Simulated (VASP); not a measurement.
Data:

```
Te
1.0
    3.17837    -5.50509     0.00000
    3.17837     5.50509     0.00000
    0.00000     0.00000     5.69372
Te
3
Direct
  0.00000   0.17961   0.66667
  0.82039   0.82039   0.00000
  0.17961   0.00000   0.33333
```

Method: RPBE GGA, VASP's PBE PAW potentials (set 64) (plane waves; VASP). Settings: 520 eV cut-off, 4×4×4 Γ-centred mesh, Gaussian smearing of 0.050 eV, potentials Te.

Question: The ions and cell shape at fixed volume are relaxed. What does this cell relax into?

Answer: 
```
Te
1.0
    3.16307    -5.47859     0.00000
    3.16307     5.47859     0.00000
    0.00000     0.00000     5.74893
Te
3
Direct
  0.00000   0.18235   0.66667
  0.81765   0.81765   0.00000
  0.18235   0.00000   0.33333
```
Space group P3_121 (152), at a tolerance of 0.03 Å.

Question: How much energy does the relaxation gain?

Answer: The energy (σ→0) changes by -3.4 meV/atom, in 6 ionic steps.

```tsv
step	E(σ→0) (eV)	max force (eV/Å)	pressure (GPa)	volume (Å³)
1	-8.4720	0.304	0.60	199.25
2	-8.4815	0.056	0.16	199.25
3	-8.4819	0.014	0.04	199.25
4	-8.4819	0.008	0.05	199.25
5	-8.4820	0.005	0.05	199.25
6	-8.4821	0.002	0.04	199.25
```

The compound is Te in the trig structure. This cell is one point of a volume scan, at 0.97 of the scan's reference volume. That volume is far larger than real trigonal tellurium's: the helical chains here lie far apart and are nearly isolated, so the result does not describe the real crystal. Symmetry was kept, so distortions that lower it aren't found.
